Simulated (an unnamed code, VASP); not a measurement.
# InGaSbAs: VASP beside the unnamed code, part 5 of 5

Wanted: the spread between two codes on one cell, functional and k mesh. The cell is generated by rule, not measured, and may not be a known phase. The cell is taken from a series of runs on this material, whose earlier steps may have relaxed, scaled, displaced or heated it; both programs get it as it stands.

VASP 6.6.1 and the unnamed code.

So far: unnamed code: relaxation of cell and atoms, LDA, pair 1; Side by side; VASP: relaxation of cell and atoms, LDA, pair 2; the unnamed code: relaxation of cell and atoms, LDA, pair 2; Comparison; VASP: zone-centre phonons, LDA.

## (8) VASP: zone-centre phonons, LDA (continued)

Level of this step: LDA; plane waves and PAW (In_d, As, Ga_d, Sb); invented cell (VASP).

Numbers of over 12 decimals in the logs are rounded to 6 here.

From OUTCAR (step 8):

```text
  Total        0.1299444      0.1184859      0.1190355      0.0000000      0.0000000      0.0000000
  in kB        1.8932187      1.7262748      1.7342822      0.0000000      0.0000000      0.0000000
  external PRESSURE =       1.7845919 kB  Pullay stress =       0.0000000 kB

 POSITION                                       TOTAL-FORCE (eV/Angst)
 -----------------------------------------------------------------------------------
      0.00000      0.00000      0.11021         0.000000      0.000000     -0.001176
      2.13664      0.00000      1.62286         0.000000      0.000000     -0.001743
      2.13664      2.11886      2.94080         0.000000      0.000000     -0.003518
      0.00000      2.11886      4.43503         0.000000      0.000000      0.006436
 -----------------------------------------------------------------------------------
    total drift:                                0.000000     -0.000000     -0.000150

[... 1 part as in an earlier step ...]

[... 1 further part left out ...]
```

## (9) the unnamed code: zone-centre phonons, LDA

The same cell, functional (in two slightly different forms) and mesh now go to the unnamed code, which takes its cutoff from its data sets.

The cell is taken from a series of runs on this material, whose earlier steps may have relaxed, scaled, displaced or heated it; both programs get it as it stands.

input.yaml reads:

```yaml
crystal:
  lattice:
    - [4.2732702504, 0.0, 0.0]
    - [0.0, 4.2377209973, 0.0]
    - [0.0, 0.0, 6.0725984593]
  atoms:
    - { symbol: In, position: [0.0, 0.0, 0.0181486147] }
    - { symbol: As, position: [0.5, 0.0, 0.2672429197] }
    - { symbol: Ga, position: [0.5, 0.5, 0.4842742331] }
    - { symbol: Sb, position: [0.0, 0.5, 0.7303342323] }
kpoints:
  mp_grid: { grid: [8, 8, 5], shift: [0.5, 0.5, 0.5] }
hamiltonian:
  xc: lda
  pseudopotentials: { kind: paw, paw: { folder: soft_1 }, xc_functional: pbe }
scf:
  occupations: { method: fixed }
output:
  eigenvalues: true
phonons:
  method: dfpt
```

Run with:

```
> dft run input.yaml --threads 8 --pin off --max-ram 16384MiB --backend cpu --events-out ev --progress --plain --runs-dir out
```

The log of the run:

```text
zone centre: on kpoints.mp_grid the ground state, and the responses unless they are solved on pairs of k-points, stand on 48 of the mesh's 320 k-points, reduced under 4 symmetry operations, with k and −k counted as one. Each operation leaves every solved displacement unchanged or reverses it
[...]
Crystal: 4 atoms, lattice volume = 109.968 Å³
[...]
k mesh reduced under 4 symmetry operations, with k and −k counted as one. Each operation leaves every solved displacement unchanged or reverses it
  ASR residual: 1.000e-4 → 0.000e0 eV/Å²; symmetrization residual: 2.498e-5 eV/Å²
  ASR residual per site (eV/Å²): 6.63e-5 8.25e-5 2.98e-5 1.00e-4
  Γ frequencies (cm⁻¹): 0.00 0.00 0.00 48.53 52.08 171.64 184.79 185.77 212.33 220.23 224.22 228.34
  non-analytic LO–TO correction: not included (Born effective charges unavailable; polar crystals: no LO–TO splitting at Γ)
[key lines of the parts left out:]
SCF converged after 12 iterations
Free energy (F): -20274.331462 eV
Fermi energy:    7.670520 eV
```

The job ended after 66 s (8 threads of Arm Neoverse N1, shared host; peak memory 1 GiB).

## (10) Side by side

What differs besides the data sets and the points named for the pairs above, as far as they apply: the data sets hold 56 valence electrons in the unnamed code (on its PAW soft_1 files) and 36 in VASP. Total energies have different zeros and are not compared.

Both answers:

| quantity | unnamed code | VASP | difference |
| --- | --- | --- | --- |
| optical mode 1 (cm⁻¹) | 48.5 | 47.7 | +0.8 |
| optical mode 2 (cm⁻¹) | 52.1 | 51.8 | +0.48 % |
| optical mode 3 (cm⁻¹) | 171.6 | 172.6 | -0.57 % |
| optical mode 4 (cm⁻¹) | 184.8 | 185.4 | -0.31 % |
| optical mode 5 (cm⁻¹) | 185.8 | 186.9 | -0.59 % |
| optical mode 6 (cm⁻¹) | 212.3 | 213.7 | -0.64 % |
| optical mode 7 (cm⁻¹) | 220.2 | 221.8 | -0.72 % |
| optical mode 8 (cm⁻¹) | 224.2 | 225.8 | -0.71 % |
| optical mode 9 (cm⁻¹) | 228.3 | 229.3 | -0.42 % |

Modes are paired by rising frequency, not by their patterns, so a pair may set unlike modes beside each other; they are those without the splitting of longitudinal modes.

## (11) Results

| Property | Result |
| --- | --- |
| difference in volume (relaxation of cell and atoms, LDA, pair 1) | -0.31 % |
| difference in volume (relaxation of cell and atoms, LDA, pair 2) | -0.31 % |
| r.m.s. difference of the optical zone-centre modes, each program's sorted by frequency (zone-centre phonons, LDA) | 1.1 cm⁻¹ |
| difference in optical mode 7 (zone-centre phonons, LDA) | -0.7 % |

What this shows: The difference in volume is -0.31 % (relaxation of cell and atoms, LDA, pair 2), within the 1.2 % picked in this series as the mark of a large difference, as far as the stopping tolerances let one tell. The data sets hold unlike numbers of valence electrons (56 in the unnamed code and 36 in VASP and 168 in the unnamed code and 108 in VASP), so part of the differences may come from the potentials. Among the rows given in per cent, the largest difference of the zone-centre phonons, LDA pair is in optical mode 7, -0.7 %. 1 further pair of this series is not shown here. How closely two codes agree says nothing of how well the functional describes the real material.

[Lines on the potential files, build, host, timing and source positions are cut from VASP's logs without a mark.]

[Logs are printed without paths, hosts, clocks, repeated set-up lines and the standing remarks that a program may print on its own settings, such as how far it seeks lower states.]

[Hosts, paths, dates, database ids (printed as entryN), source tags and the programs' standing remarks are cut or masked in the printed files.]

[VASP runs that did not converge can be left out without a line of their own.]
